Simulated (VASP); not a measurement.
# Be (P6_3/mmc) in VASP: notebook

Be is run at these levels: PBE+D3(BJ); tasks: single point.

Program: VASP 6.6.1. These are calculated values, not measurements. Logs are shortened: lines on timing, memory, paths and dates and some standing lists are left out, and cuts for length are marked.

## Step 1: The cell of the first run

Symmetry: P6_3/mmc, No. 194, hexagonal system. The conventional cell has a = 2.217 Å, b = 2.217 Å, c = 3.498 Å, α = 90.00°, β = 90.00°, γ = 120.00°. Within 2.9 Å of Be (site symmetry -6m2) lie 12 Be at 2.17 to 2.22 Å.

## Step 2: Single point, PBE+D3(BJ)

INCAR reads:

```
PREC = Accurate
ENCUT = 520
EDIFF = 1E-7
ISMEAR = -1
SIGMA = 0.1
LREAL = False
LASPH = True
NELM = 100
ALGO = Normal
ISIF = 2
LWAVE = False
LCHARG = False
GGA = PE
IVDW = 12
NBANDS = 15
```

KPOINTS reads:

```
regular mesh
0
Gamma
  12 12 9
```

POSCAR reads:

```
Be
1.0
    3.8400000000      0.0000000000      0.0000000000
   -1.9200000000      3.3255375505      0.0000000000
    0.0000000000      0.0000000000      3.4977408402
Be
6
Direct
    0.6666666667      0.3333333333      0.0000000000
    0.0000000000      0.0000000000      0.0000000000
    0.3333333333      0.6666666667      0.0000000000
    0.0000000000      0.6666666667      0.5000000000
    0.3333333333      0.3333333333      0.5000000000
    0.6666666667      0.0000000000      0.5000000000
```

Potentials or basis: VASP PAW PBE potentials, release 64 (Be).

The run is started by

```bash
> cat potpaw_PBE.64/Be/POTCAR > POTCAR
> mpirun -np 1 vasp_std > vasp.out
```

OUTCAR:

```text
PREC = Accurate
   ENCUT = 520
   EDIFF = 1E-7
   ISMEAR = -1
   LREAL = False
   LASPH = True
   NELM = 100
   ISIF = 2
   GGA = PE
   IVDW = 12
 IVDW          = 12

 ion  position               nearest neighbor table
   1  0.667  0.333  0.000-   6 2.17   6 2.17   4 2.17   4 2.17   5 2.17   5 2.17   3 2.22   2 2.22
                             3 2.22   2 2.22   2 2.22   3 2.22
   2  0.000  0.000  0.000-   4 2.17   5 2.17   4 2.17   5 2.17   6 2.17   6 2.17   1 2.22   3 2.22
                             3 2.22   1 2.22   1 2.22   3 2.22
   3  0.333  0.667  0.000-   4 2.17   4 2.17   6 2.17   6 2.17   5 2.17   5 2.17   1 2.22   2 2.22
                             1 2.22   2 2.22   2 2.22   1 2.22
   4  0.000  0.667  0.500-   2 2.17   2 2.17   3 2.17   3 2.17   1 2.17   1 2.17   5 2.22   6 2.22
                             6 2.22   5 2.22   6 2.22   5 2.22
   5  0.333  0.333  0.500-   2 2.17   2 2.17   3 2.17   3 2.17   1 2.17   1 2.17   4 2.22   6 2.22
                             6 2.22   6 2.22   4 2.22   4 2.22
   6  0.667  0.000  0.500-   1 2.17   1 2.17   2 2.17   2 2.17   3 2.17   3 2.17   4 2.22   5 2.22
                             4 2.22   5 2.22   5 2.22   4 2.22

  LATTYP: Found a hexagonal cell.
 ALAT       =     3.8400000000
 C/A-ratio  =     0.9108700105

  Lattice vectors:

 A1 = (   3.8400000000,   0.0000000000,   0.0000000000)
 A2 = (  -1.9200000000,   3.3255375505,   0.0000000000)
 A3 = (   0.0000000000,   0.0000000000,   3.4977408402)

Analysis of symmetry for initial positions (statically):
=====================================================================
 Subroutine PRICEL returns following result:

  LATTYP: Found a hexagonal cell.
 ALAT       =     2.2170250335
 C/A-ratio  =     1.5776731374

  Lattice vectors:

 A1 = (  -1.9199999996,  -1.1085125171,   0.0000000000)
 A2 = (   1.9199999998,  -1.1085125167,   0.0000000000)
 A3 = (   0.0000000000,   0.0000000000,   3.4977408402)

   3 primitive cells build up your supercell.

 Routine SETGRP: Setting up the symmetry group for a
 hexagonal supercell.

 Subroutine GETGRP returns: Found 24 space group operations
 (whereof 12 operations were pure point group operations)
 out of a pool of 24 trial point group operations.

The static configuration has the point symmetry D_3h.
 The point group associated with its full space group is D_6h.

Analysis of symmetry for dynamics (positions and initial velocities):
=====================================================================
 Subroutine PRICEL returns following result:

  LATTYP: Found a hexagonal cell.
 ALAT       =     2.2170250335
 C/A-ratio  =     1.5776731374

  Lattice vectors:

 A1 = (  -1.9199999996,  -1.1085125171,   0.0000000000)
 A2 = (   1.9199999998,  -1.1085125167,   0.0000000000)
 A3 = (   0.0000000000,   0.0000000000,   3.4977408402)

   3 primitive cells build up your supercell.

 Routine SETGRP: Setting up the symmetry group for a
 hexagonal supercell.

 Subroutine GETGRP returns: Found 24 space group operations
 (whereof 12 operations were pure point group operations)
 out of a pool of 24 trial point group operations.

The dynamic configuration has the point symmetry D_3h.
 The point group associated with its full space group is D_6h.

 Subroutine INISYM returns: Found 24 space group operations
 (whereof 12 operations are pure point group operations),
 and found     3 'primitive' translations

----------------------------------------------------------------------------------------

                                     Primitive cell

  volume of cell :      14.8888

  direct lattice vectors                    reciprocal lattice vectors
    -1.920000000 -1.108512517  0.000000000    -0.260416667 -0.451054898  0.000000000
     1.920000000 -1.108512517  0.000000000     0.260416667 -0.451054898  0.000000000
     0.000000000  0.000000000  3.497740840     0.000000000  0.000000000  0.285898826

  length of vectors
     2.217025033  2.217025033  3.497740840     0.520833333  0.520833333  0.285898826

  position of ions in fractional coordinates (direct lattice)
     0.000000000  0.000000000  0.000000000
     0.333333333  0.666666667  0.500000000

  ion indices of the primitive-cell ions
   primitive index   ion index
                 1           1
                 2           6

----------------------------------------------------------------------------------------

 KPOINTS: regular mesh

Automatic generation of k-mesh.
 Grid dimensions read from file:
 generate k-points for:   12   12    9

 Generating k-lattice:

  Cartesian coordinates                     Fractional coordinates (reciprocal lattice)
     0.021701389  0.012529303  0.000000000     0.083333333 -0.000000000  0.000000000
     0.000000000  0.025058605  0.000000000     0.000000000  0.083333333  0.000000000
     0.000000000  0.000000000  0.031766536     0.000000000  0.000000000  0.111111111

  Length of vectors
     0.025058605  0.025058605  0.031766536

  Shift w.r.t. Gamma in fractional coordinates (k-lattice)
     0.000000000  0.000000000  0.000000000

 Subroutine IBZKPT returns following result:
 ===========================================

 Found     95 irreducible k-points:

 Following reciprocal coordinates:
            Coordinates               Weight
  0.000000  0.000000  0.000000      1.000000
  0.083333 -0.000000  0.000000      6.000000
  0.166667 -0.000000  0.000000      6.000000
  0.250000  0.000000  0.000000      6.000000
  0.333333  0.000000  0.000000      6.000000
  0.416667  0.000000  0.000000      6.000000
[... 16 lines left out ...]
  0.250000  0.000000  0.111111     12.000000
  0.333333  0.000000  0.111111     12.000000
 [... further k-points ...]
   k-points           NKPTS =     95   k-points in BZ     NKDIM =     95   number of bands    NBANDS=     15
   number of dos      NEDOS =    301   number of ions     NIONS =      6
   total plane-waves  NPLWV =  25200
   dimension x,y,z NGX =    30 NGY =   30 NGZ =   28
   dimension x,y,z NGXF=    60 NGYF=   60 NGZF=   56
   ions per type =               6
   NGX,Y,Z   is equivalent  to a cutoff of  12.99, 12.99, 13.31 a.u.
   NGXF,Y,Z  is equivalent  to a cutoff of  25.98, 25.98, 26.62 a.u.
 SYSTEM =  unknown system
   PREC   = accura    normal or accurate (medium, high low for compatibility)
   ISTART =      0    job   : 0-new  1-cont  2-samecut
   ICHARG =      2    charge: 1-file 2-atom 10-const
   ISPIN  =      1    spin polarized calculation?
   LNONCOLLINEAR =      F non collinear calculations
   LSORBIT =      F    spin-orbit coupling
   LASPH  =      T    aspherical Exc in radial PAW
   ENCUT  =  520.0 eV  38.22 Ry    6.18 a.u.   7.14  7.14  6.50*2*pi/ulx,y,z
   NELM   =    100;   NELMIN=  2; NELMDL= -5     # of ELM steps
   EDIFF  = 0.1E-06   stopping-criterion for ELM
   LREAL  =      F    real-space projection
   EDIFFG = 0.1E-05   stopping-criterion for IOM
   NSW    =      0    number of steps for IOM
   IBRION =     -1    ionic relax: 0-MD 1-quasi-New 2-CG
   NFREE  =      0    steps in history (QN), initial steepest desc. (CG)
   ISIF   =      2    stress and relaxation
   ISYM   =      2    0-nonsym 1-usesym 2-fastsym
   POTIM  = 0.5000    time-step for ionic-motion
   TEBEG  =    0.0;   TEEND  =   0.0 temperature during run
   PSTRESS=    0.0 pullay stress
   NELECT =      12.0000    total number of electrons
   NUPDOWN=      -1.0000    fix difference up-down
   EMIN   =  10.00;   EMAX   =-10.00  energy-range for DOS
   EFERMI =   0.00;   METHOD = LEGACY
   ISMEAR =    -1;   SIGMA  =   0.10  broadening in eV -4-tet -1-fermi 0-gaus
   EFERMI_NEDOS =   21; number of points for ismear=-14 and -15
   IALGO  =     38    algorithm
   IMIX   =      4    mixing-type and parameters
     AMIX     =   0.40;   BMIX     =  1.00
     AMIX_MAG =   1.60;   BMIX_MAG =  1.00
  volume/ion in A,a.u.               =       7.44        50.24
  Fermi-wavevector in a.u.,A,eV,Ry     =   1.056351  1.996214 15.182441  1.115878
  Thomas-Fermi vector in A             =   2.191584
   LORBIT       =      0    0 simple, 1 ext, 2 COOP (PROOUT), +10 PAW based schemes
   GGA     = PE    functional components
   LHFCALC =     F    Hartree Fock is set to
   AEXX    =    0.0000 exact exchange contribution
   IVDW    =    12    specifies the selected vdW correction
   LEPSILON=     F    determine dielectric tensor
   LRPA    =     F    only Hartree local field effects (RPA)
 non-spin polarized calculation
  energy-cutoff  :      520.00
  volume of cell :       44.67
 maximum number of plane-waves:      1221
 NGX is ok and might be reduce to    30
   NGX = 15   NGY = 15   NGZ = 13

 number of electron      12.0000000 magnetization

 Free energy of the ion-electron system (eV)
  ---------------------------------------------------
  ext. energy  EPLUGINS =         0.00000000
  ---------------------------------------------------
  free energy    TOTEN  =       -22.53751916 eV

  energy without entropy =      -22.52546512  energy(sigma->0) =      -22.53149214

 E-fermi :   7.5620     XC(G=0): -10.8052

 val. band max:        7.5235374261   @ k =   0.3333   0.1667   0.0000
 cond. band min:       7.5801644774   @ k =   0.2500   0.1667   0.0000
 fundamental gap:      0.0566270513
 Fermi energy:         7.5620006216

 k-point     1 :       0.0000    0.0000    0.0000
  band No.  band energies     occupation
      1      -4.1558      2.00000
      2       2.8487      2.00000
      3       4.9172      2.00000
      4       4.9172      2.00000
      5       6.5301      1.99993
      6       6.5301      1.99993
      7       6.5301      1.99993
      8       6.5301      1.99993
      9       8.8171      0.00001
     10      14.5173      0.00000
     11      14.5173      0.00000
     12      14.5173      0.00000
     13      14.5173      0.00000
     14      14.5634      0.00000
     15      14.5634      0.00000

 k-point     2 :       0.0833   -0.0000    0.0000
  band No.  band energies     occupation
      1      -4.0878      2.00000
      2       2.9398      2.00000
      3       4.0542      2.00000
      4       4.3805      2.00000
      5       5.9166      2.00000
      6       6.9095      1.99707
      7       7.1783      1.95779
      8       7.8592      0.09740
      9       8.8339      0.00001
     10      13.1858      0.00000
     11      13.5431      0.00000
     12      14.5802      0.00000
     13      14.5947      0.00000
     14      15.1652      0.00000
     15      15.6601      0.00000

 k-point     3 :       0.1667   -0.0000    0.0000
  band No.  band energies     occupation
      1      -3.8834      2.00000
      2       2.6941      2.00000
      3       3.2129      2.00000
      4       3.6667      2.00000
      5       5.3766      2.00000
      6       7.8073      0.15841
      7       8.0956      0.00959
      8       8.8816      0.00000
      9       9.6675      0.00000
     10      11.6102      0.00000
     11      12.7416      0.00000
     12      14.6113      0.00000
     13      14.7274      0.00000
     14      15.1163      0.00000
     15      16.9648      0.00000
[... 343 lines left out ...]
 k-point    23 :       0.2500    0.0000    0.1111
  band No.  band energies     occupation
      1      -3.4328      2.00000
      2       1.5053      2.00000
      3       3.0051      2.00000
      4       3.1734      2.00000
      5       4.9392      2.00000
      6       7.5169      1.22187
      7       9.6064      0.00000
      8       9.8679      0.00000
      9      10.8369      0.00000
     10      10.8440      0.00000
     11      12.9463      0.00000
     12      12.9734      0.00000
     13      14.8446      0.00000
     14      16.4779      0.00000
     15      18.1654      0.00000

 k-point    24 :       0.3333    0.0000    0.1111
  band No.  band energies     occupation
      1      -2.9546      2.00000
      2       0.3391      2.00000
      3       2.7400      2.00000
      4       3.5836      2.00000
      5       4.6099      2.00000
      6       6.9720      1.99453
      7       9.9922      0.00000
      8      10.4428      0.00000
      9      11.1529      0.00000
     10      11.2116      0.00000
     11      12.7535      0.00000
     12      14.2759      0.00000
     13      15.4617      0.00000
     14      16.5615      0.00000
     15      18.8314      0.00000

 [... further k-points ...]

------------------------ aborting loop because EDIFF is reached ----------------------------------------

 Edisp (eV)   -2.26774

 E8    (eV) :    -0.7864

  FORCE on cell =-STRESS in cart. coord.  units (eV):
  Direction    XX          YY          ZZ          XY          YZ          ZX
  --------------------------------------------------------------------------------------
  -------------------------------------------------------------------------------------
  Total      -0.04286    -0.04286     0.05575     0.00000    -0.00000     0.00000
  in kB      -1.53742    -1.53742     1.99976     0.00000    -0.00000     0.00000
  external pressure =       -0.36 kB  Pullay stress =        0.00 kB

 VOLUME and BASIS-vectors are now :
 -----------------------------------------------------------------------------
  energy-cutoff  :      520.00
  volume of cell :       44.67
      direct lattice vectors                 reciprocal lattice vectors
     3.840000000  0.000000000  0.000000000     0.260416667  0.150351633  0.000000000
    -1.920000000  3.325537550  0.000000000     0.000000000  0.300703265  0.000000000
     0.000000000  0.000000000  3.497740840     0.000000000  0.000000000  0.285898826

 POSITION                                       TOTAL-FORCE (eV/Angst)
 -----------------------------------------------------------------------------------
      1.92000      1.10851      0.00000        -0.000000      0.000000      0.000000
      0.00000      0.00000      0.00000         0.000000      0.000000      0.000000
     -0.00000      2.21703      0.00000        -0.000000     -0.000000     -0.000000
     -1.28000      2.21703      1.74887         0.000000      0.000000     -0.000000
      0.64000      1.10851      1.74887        -0.000000      0.000000      0.000000
      2.56000      0.00000      1.74887         0.000000     -0.000000     -0.000000
 -----------------------------------------------------------------------------------
    total drift:                                0.000000     -0.000000     -0.000000

  FREE ENERGIE OF THE ION-ELECTRON SYSTEM (eV)
  ---------------------------------------------------
  free  energy   TOTEN  =       -24.8052601354 eV

  energy  without entropy=      -24.7932060906  energy(sigma->0) =      -24.79923311
```

Wall time 51 s (1 thread of Intel Xeon Platinum 8259CL at 2.50GHz (Skylake/Cascade Lake), shared host); peak memory 0.2 GiB.

Results:

| Property | Result |
| --- | --- |
| Free energy | -24.8053 eV |
| Pressure | 0.0 GPa |
| Band gap on the k mesh | zero (bands 6 and 7 overlap by 2.19 eV) |
| Dispersion energy per atom | -0.378 eV |

Stress tensor (GPa, compression positive):
```
-0.15  0.00  0.00
 0.00 -0.15  0.00
 0.00  0.00  0.20
```

Levels at points of the mesh, in eV from the Fermi level:
```tsv
k point	band 4	band 5	band 6	band 7	band 8	band 9
(0.00, 0.00, 0.00)	-2.64	-1.03	-1.03	-1.03	-1.03	1.26
(0.50, 0.00, 0.00)	-3.22	-1.46	-1.46	1.52	1.52	3.75
```

[end of part 1 of 2]
